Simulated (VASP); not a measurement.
# Co7NiO8 (Fm-3m) in VASP: further runs

One crystal, Co7NiO8, is run at these levels: PBE+U; tasks: relaxation of cell and atoms, band structure.

Everything below comes from runs of VASP 6.6.1. Logs are shortened: lines on timing, memory, paths and dates and some standing lists are left out, and cuts for length are marked.

### 1 Starting point

The structure is cubic, space group Fm-3m (No. 225). The conventional cell has a = 8.503 Å, b = 8.503 Å, c = 8.503 Å, α = 90.00°, β = 90.00°, γ = 90.00°. Around Co (site symmetry m-3m) lie 6 O at 2.13 Å. Co (site symmetry mmm) is surrounded by 6 O at 2.13 Å. Ni (site symmetry m-3m) is surrounded by 6 O at 2.13 Å. O (site symmetry -43m) is surrounded by 6 Co at 2.13 Å. O (site symmetry 4mm) is surrounded by 5 Co at 2.13 Å and 1 Ni at 2.13 Å.

The cell was built by a generator and needn't be a form met in nature.

### 2 Relaxation of cell and atoms, PBE+U, collinear spin, ferromagnetic start

The input, INCAR:

```
  ALGO = Normal
  AMIX = 0.2
  AMIX_MAG = 0.8
  BMIX = 1E-4
  BMIX_MAG = 1E-4
  EDIFF = 1E-6
  EDIFFG = -0.01
  ENCUT = 600
  GGA = PE
  IBRION = 2
  ISIF = 3
  ISMEAR = 0
  ISPIN = 2
  KPAR = 4
  LASPH = T
  LCHARG = F
  LDAU = T
  LDAUJ = 0 0 0
  LDAUL = 2 2 -1
  LDAUPRINT = 1
  LDAUTYPE = 2
  LDAUU = 3.32 6.2 0
  LMAXMIX = 4
  LORBIT = 11
  LREAL = F
  LWAVE = F
  MAGMOM = 3 3 3 3 3 3 3 2 0 0 0 0 0 0 0 0
  NELM = 150
  NSW = 90
  PREC = Accurate
  SIGMA = 0.03
```

The input, KPOINTS:

```
k-points
0
Gamma
  6 6 6
```

The input, POSCAR:

```
Co7NiO8
1.0
    0.0000000000     -4.2516004100     -4.2516004100
   -4.2516004100     -4.2516004100      0.0000000000
   -4.2516004100      0.0000000000     -4.2516004100
Co Ni O
7 1 8
Direct
    0.5000000000      0.5000000000      0.5000000000
    0.5000000000      0.0000000000      0.5000000000
    0.5000000000      0.5000000000      0.0000000000
    0.5000000000      0.0000000000      0.0000000000
    0.0000000000      0.5000000000      0.5000000000
    0.0000000000      0.0000000000      0.5000000000
    0.0000000000      0.5000000000      0.0000000000
    0.0000000000      0.0000000000      0.0000000000
    0.2500000000      0.2500000000      0.2500000000
    0.2500000000      0.7500000000      0.2500000000
    0.2500000000      0.2500000000      0.7500000000
    0.2500000000      0.7500000000      0.7500000000
    0.7500000000      0.2500000000      0.2500000000
    0.7500000000      0.7500000000      0.2500000000
    0.7500000000      0.2500000000      0.7500000000
    0.7500000000      0.7500000000      0.7500000000
```

Potentials or basis: VASP PAW PBE potentials, release 64 (Co, Ni, O).

Started as:

```console
$ cat potpaw_PBE.64/Co/POTCAR potpaw_PBE.64/Ni/POTCAR potpaw_PBE.64/O/POTCAR > POTCAR
$ mpirun -np 4 vasp_std > vasp.out
```

OUTCAR:

```text
AMIX = 0.2
   AMIX_MAG = 0.8
   EDIFF = 1E-6
   EDIFFG = -0.01
   ENCUT = 600
   GGA = PE
   IBRION = 2
   ISIF = 3
   ISMEAR = 0
   ISPIN = 2
   LASPH = T
   LORBIT = 11
   LREAL = F
   NELM = 150
   NSW = 90
   PREC = Accurate

 ion  position               nearest neighbor table
   1  0.500  0.500  0.500-  10 2.13  11 2.13  12 2.13  13 2.13  14 2.13  15 2.13   2 3.01   3 3.01
                             5 3.01   3 3.01   4 3.01   7 3.01   2 3.01   4 3.01   6 3.01   5 3.01
   2  0.500  0.000  0.500-   9 2.13  11 2.13  12 2.13  13 2.13  14 2.13  16 2.13   1 3.01   4 3.01
                             6 3.01   3 3.01   4 3.01   8 3.01   1 3.01   3 3.01   5 3.01   5 3.01
   3  0.500  0.500  0.000-   9 2.13  10 2.13  12 2.13  13 2.13  15 2.13  16 2.13   1 3.01   4 3.01
                             7 3.01   1 3.01   2 3.01   5 3.01   2 3.01   4 3.01   8 3.01   5 3.01
   4  0.500  0.000  0.000-   9 2.13  10 2.13  11 2.13  14 2.13  15 2.13  16 2.13   2 3.01   3 3.01
                             8 3.01   1 3.01   2 3.01   6 3.01   1 3.01   3 3.01   7 3.01   6 3.01
   5  0.000  0.500  0.500-   9 2.13  10 2.13  11 2.13  14 2.13  15 2.13  16 2.13   1 3.01   6 3.01
                             7 3.01   3 3.01   7 3.01   8 3.01   2 3.01   6 3.01   8 3.01   1 3.01
   6  0.000  0.000  0.500-   9 2.13  10 2.13  12 2.13  13 2.13  15 2.13  16 2.13   2 3.01   5 3.01
                             8 3.01   4 3.01   7 3.01   8 3.01   1 3.01   5 3.01   7 3.01   1 3.01
   7  0.000  0.500  0.000-   9 2.13  11 2.13  12 2.13  13 2.13  14 2.13  16 2.13   3 3.01   5 3.01
                             8 3.01   1 3.01   5 3.01   6 3.01   4 3.01   6 3.01   8 3.01   1 3.01
   8  0.000  0.000  0.000-  10 2.13  11 2.13  12 2.13  13 2.13  14 2.13  15 2.13   4 3.01   6 3.01
                             7 3.01   2 3.01   5 3.01   6 3.01   3 3.01   5 3.01   7 3.01   2 3.01
   9  0.250  0.250  0.250-   2 2.13   3 2.13   4 2.13   5 2.13   6 2.13   7 2.13
  10  0.250  0.750  0.250-   1 2.13   3 2.13   4 2.13   5 2.13   6 2.13   8 2.13
  11  0.250  0.250  0.750-   1 2.13   2 2.13   4 2.13   5 2.13   7 2.13   8 2.13
  12  0.250  0.750  0.750-   1 2.13   2 2.13   3 2.13   6 2.13   7 2.13   8 2.13
  13  0.750  0.250  0.250-   1 2.13   2 2.13   3 2.13   6 2.13   7 2.13   8 2.13
  14  0.750  0.750  0.250-   1 2.13   2 2.13   4 2.13   5 2.13   7 2.13   8 2.13
  15  0.750  0.250  0.750-   1 2.13   3 2.13   4 2.13   5 2.13   6 2.13   8 2.13
  16  0.750  0.750  0.750-   2 2.13   3 2.13   4 2.13   5 2.13   6 2.13   7 2.13

  LATTYP: Found a face centered cubic cell.
 ALAT       =     8.5032008200

  Lattice vectors:

 A1 = (   0.0000000000,  -4.2516004100,  -4.2516004100)
 A2 = (  -4.2516004100,  -4.2516004100,   0.0000000000)
 A3 = (  -4.2516004100,   0.0000000000,  -4.2516004100)

Analysis of symmetry for initial positions (statically):
=====================================================================
 Subroutine PRICEL returns:
 Original cell was already a primitive cell.

 Routine SETGRP: Setting up the symmetry group for a
 face centered cubic supercell.

 Subroutine GETGRP returns: Found 48 space group operations
 (whereof 48 operations were pure point group operations)
 out of a pool of 48 trial point group operations.

The static configuration has the point symmetry O_h .

Analysis of symmetry for dynamics (positions and initial velocities):
=====================================================================
 Subroutine PRICEL returns:
 Original cell was already a primitive cell.

 Routine SETGRP: Setting up the symmetry group for a
 face centered cubic supercell.

 Subroutine GETGRP returns: Found 48 space group operations
 (whereof 48 operations were pure point group operations)
 out of a pool of 48 trial point group operations.

The dynamic configuration has the point symmetry O_h .

Analysis of structural, dynamic, and magnetic symmetry:
=====================================================================
 Subroutine PRICEL returns:
 Original cell was already a primitive cell.

 Routine SETGRP: Setting up the symmetry group for a
 face centered cubic supercell.

 Subroutine GETGRP returns: Found 48 space group operations
 (whereof 48 operations were pure point group operations)
 out of a pool of 48 trial point group operations.

The overall configuration has the point symmetry O_h .

 Subroutine INISYM returns: Found 48 space group operations
 (whereof 48 operations are pure point group operations),
 and found     1 'primitive' translations

[... 112 lines left out ...]
   NELM   =    150;   NELMIN=  2; NELMDL= -5     # of ELM steps
   EDIFF  = 0.1E-05   stopping-criterion for ELM
   LREAL  =      F    real-space projection
   EDIFFG = -.1E-01   stopping-criterion for IOM
   NSW    =     90    number of steps for IOM
   IBRION =      2    ionic relax: 0-MD 1-quasi-New 2-CG
   NFREE  =      1    steps in history (QN), initial steepest desc. (CG)
   ISIF   =      3    stress and relaxation
   ISYM   =      2    0-nonsym 1-usesym 2-fastsym
   POTIM  = 0.5000    time-step for ionic-motion
   TEBEG  =    0.0;   TEEND  =   0.0 temperature during run
   PSTRESS=    0.0 pullay stress
   NELECT =     121.0000    total number of electrons
   NUPDOWN=      -1.0000    fix difference up-down
   EMIN   =  10.00;   EMAX   =-10.00  energy-range for DOS
   EFERMI =   0.00;   METHOD = LEGACY
   ISMEAR =     0;   SIGMA  =   0.03  broadening in eV -4-tet -1-fermi 0-gaus
   EFERMI_NEDOS =   21; number of points for ismear=-14 and -15
   IALGO  =     38    algorithm
   IMIX   =      4    mixing-type and parameters
     AMIX     =   0.20;   BMIX     =  0.00
     AMIX_MAG =   0.80;   BMIX_MAG =  0.00
  volume/ion in A,a.u.               =       9.61        64.83
  Fermi-wavevector in a.u.,A,eV,Ry     =   1.511614  2.856536 31.088990  2.284976
  Thomas-Fermi vector in A             =   2.621648
   LORBIT       =     11    0 simple, 1 ext, 2 COOP (PROOUT), +10 PAW based schemes
 LDA+U is selected, type is set to LDAUTYPE =  2
   angular momentum for each species LDAUL =     2    2   -1
   U (eV)           for each species LDAUU =   3.3  6.2  0.0
   J (eV)           for each species LDAUJ =   0.0  0.0  0.0
   GGA     = PE    functional components
   LHFCALC =     F    Hartree Fock is set to
   AEXX    =    0.0000 exact exchange contribution
   IVDW    =     0    specifies the selected vdW correction
   LEPSILON=     F    determine dielectric tensor
   LRPA    =     F    only Hartree local field effects (RPA)
 conjugate gradient relaxation of ions
 spin polarized calculation
 Gauss-broadening in eV      SIGMA  =   0.03
  energy-cutoff  :      600.00
  volume of cell :      153.70
 maximum number of plane-waves:      5144
   NGX = 25   NGY = 25   NGZ = 25

--------------------------------------- Ionic step        1  -------------------------------------------

 number of electron     121.0000058 magnetization      20.0361330

 Free energy of the ion-electron system (eV)
  ---------------------------------------------------
  ext. energy  EPLUGINS =         0.00000000
  ---------------------------------------------------
  free energy    TOTEN  =       -91.10804482 eV

  energy without entropy =      -91.09308436  energy(sigma->0) =      -91.10056459

------------------------ aborting loop because EDIFF is reached ----------------------------------------

  FORCE on cell =-STRESS in cart. coord.  units (eV):
  Direction    XX          YY          ZZ          XY          YZ          ZX
  --------------------------------------------------------------------------------------
  -------------------------------------------------------------------------------------
  Total        1.5268043      1.5268043      1.5268043      0.0000000      0.0000000      0.0000000
  in kB       15.9149994     15.9149994     15.9149994      0.0000000      0.0000000      0.0000000
  external PRESSURE =      15.9149994 kB  Pullay stress =       0.0000000 kB
[... 551 lines left out ...]
--------------------------------------- Ionic step        7  -------------------------------------------

 number of electron     121.0000063 magnetization      19.9976667

 Free energy of the ion-electron system (eV)
  ---------------------------------------------------
  ext. energy  EPLUGINS =         0.00000000
  ---------------------------------------------------
  free energy    TOTEN  =       -91.23332487 eV

  energy without entropy =      -91.22487655  energy(sigma->0) =      -91.22910071

 E-fermi :   7.6626     XC(G=0): -12.3179

 val. band max:        7.6620487794   @ k =   0.3333   0.1667   0.0000
 cond. band min:       7.6639442894   @ k =   0.1667   0.0000   0.0000
 fundamental gap:      0.0018955100
 Fermi energy:         7.6625652752

 spin component 1

 k-point     1 :       0.0000    0.0000    0.0000
  band No.  band energies     occupation
      1     -12.2344      1.00000
      2     -11.2002      1.00000
      3     -11.1839      1.00000
      4     -10.9354      1.00000
      5     -10.9354      1.00000
      6     -10.8746      1.00000
[... 1189 lines left out ...]
     71       7.4565      1.00000
     72       8.1952      0.00000
 Fermi energy:         7.6625652752

 spin component 2

 k-point     1 :       0.0000    0.0000    0.0000
  band No.  band energies     occupation
      1     -11.9325      1.00000
      2     -10.7632      1.00000
      3     -10.6506      1.00000
      4     -10.6313      1.00000
      5     -10.6313      1.00000
      6     -10.6313      1.00000
[... 1189 lines left out ...]
     71      11.4928      0.00000
     72      11.8320      0.00000
 [bands above 72 left out]

------------------------ aborting loop because EDIFF is reached ----------------------------------------

  FORCE on cell =-STRESS in cart. coord.  units (eV):
  Direction    XX          YY          ZZ          XY          YZ          ZX
  --------------------------------------------------------------------------------------
  -------------------------------------------------------------------------------------
  Total        0.0344831      0.0344831      0.0344831      0.0000000     -0.0000000      0.0000000
  in kB        0.3556726      0.3556726      0.3556726      0.0000000     -0.0000000      0.0000000
  external PRESSURE =       0.3556726 kB  Pullay stress =       0.0000000 kB
[... 31 lines left out ...]
  FREE ENERGIE OF THE ION-ELECTRON SYSTEM (eV)
  ---------------------------------------------------
  free  energy   TOTEN  =       -91.2333248709 eV

  energy  without entropy=      -91.2248765501  energy(sigma->0) =      -91.22910071

 reached required accuracy - stopping structural energy minimisation

 total charge

# of ion       s       p       d       tot
------------------------------------------
    1        0.259   0.256   7.391   7.906
    2        0.300   0.362   7.115   7.776
    3        0.300   0.362   7.115   7.776
    4        0.300   0.362   7.115   7.776
    5        0.300   0.362   7.115   7.776
    6        0.300   0.362   7.115   7.776
[... 8 lines left out ...]
   15        1.554   3.426   0.000   4.980
   16        1.551   3.460   0.000   5.011
--------------------------------------------------
tot         14.834  30.362  58.508 103.705

 magnetization (x)

# of ion       s       p       d       tot
------------------------------------------
    1        0.006   0.005   1.980   1.991
    2        0.021   0.018   2.713   2.752
    3        0.021   0.018   2.713   2.752
    4        0.021   0.018   2.713   2.752
    5        0.021   0.018   2.713   2.752
    6        0.021   0.018   2.713   2.752
[... 8 lines left out ...]
   15        0.017   0.111   0.000   0.128
   16        0.021   0.205   0.000   0.226
--------------------------------------------------
tot          0.283   1.193  18.261  19.736
```

It took 75 min on 4 MPI ranks of AMD EPYC 7R43 (Zen 3), shared host; peak memory 0.69 GiB.

Results:

* Free energy: -91.2333 eV
* Relaxed volume: 9.71 Å³/atom
* Relaxed cell: a = 6.034 Å, b = 6.034 Å, c = 6.034 Å, α = 60.00°, β = 60.00°, γ = 60.00°
* Space group after relaxing (to 0.05 Å): Fm-3m (No. 225)
* Energy gained by relaxing: 7.8 meV/atom
* Ionic steps: 7
* Pressure after relaxing: 0.0 GPa
* Band gap on the k mesh: none (metal or under the smearing width)
* Net moment: 20.00 μB per cell
* Site moments: Co +1.99, +2.75; Ni +0.01; O +0.23, +0.13 μB
* Valence electrons inside the program's atomic spheres: Co 7.91, 7.78; Ni 9.24; O 5.01, 4.98

Step by step:
```
step  energy change (eV)  largest force (eV/Å)  pressure (GPa)  volume (Å³)
   1              0.0000                0.4172            1.59       153.70
   2             -0.0509                0.3267           -0.70       155.84
   3             -0.0623                0.2703           -2.23       157.35
   4             -0.0991                0.1833           -1.37       156.53
   5             -0.1251                0.0005            0.25       155.11
   6             -0.1251                0.0088            0.18       155.17
   7             -0.1253                0.0002            0.04       155.33
```

Final structure:
```cif
data_structure
_symmetry_space_group_name_H-M 'P 1'
_symmetry_Int_Tables_number 1
_cell_length_a 6.0338
_cell_length_b 6.0338
_cell_length_c 6.0338
_cell_angle_alpha 60.000
_cell_angle_beta 60.000
_cell_angle_gamma 60.000
_cell_volume 155.33
loop_
_atom_site_label
_atom_site_type_symbol
_atom_site_fract_x
_atom_site_fract_y
_atom_site_fract_z
_atom_site_occupancy
Co1 Co 0.50000 0.50000 0.50000 1
Co2 Co 0.50000 0.00000 0.50000 1
Co3 Co 0.50000 0.50000 0.00000 1
Co4 Co 0.50000 0.00000 0.00000 1
Co5 Co 0.00000 0.50000 0.50000 1
Co6 Co 0.00000 0.00000 0.50000 1
Co7 Co 0.00000 0.50000 0.00000 1
Ni1 Ni 0.00000 0.00000 0.00000 1
O1 O 0.25000 0.25000 0.25000 1
O2 O 0.23942 0.76058 0.23942 1
O3 O 0.23942 0.23942 0.76058 1
O4 O 0.23942 0.76058 0.76058 1
O5 O 0.76058 0.23942 0.23942 1
O6 O 0.76058 0.76058 0.23942 1
O7 O 0.76058 0.23942 0.76058 1
O8 O 0.75000 0.75000 0.75000 1
```

Eigenvalues of the final occupation matrices:
| site | spin | trace | eigenvalues |
| --- | --- | --- | --- |
| site 1 d | 1 | 4.70 | 0.92 0.92 0.96 0.96 0.96 |
| site 1 d | 2 | 2.72 | 0.07 0.07 0.86 0.86 0.86 |
| site 2 d | 1 | 4.93 | 0.97 0.97 0.97 1.01 1.01 |
| site 2 d | 2 | 2.21 | 0.05 0.13 0.13 0.95 0.96 |
| site 3 d | 1 | 4.93 | 0.97 0.97 0.97 1.01 1.01 |
| site 3 d | 2 | 2.21 | 0.05 0.13 0.13 0.95 0.95 |
| site 4 d | 1 | 4.93 | 0.97 0.97 0.97 1.01 1.01 |
| site 4 d | 2 | 2.21 | 0.05 0.13 0.13 0.95 0.95 |
| site 5 d | 1 | 4.93 | 0.97 0.97 0.97 1.01 1.01 |
| site 5 d | 2 | 2.21 | 0.05 0.13 0.13 0.95 0.95 |
| site 6 d | 1 | 4.93 | 0.97 0.97 0.97 1.01 1.01 |
| site 6 d | 2 | 2.21 | 0.05 0.13 0.13 0.95 0.95 |

[end of part 1 of 2]
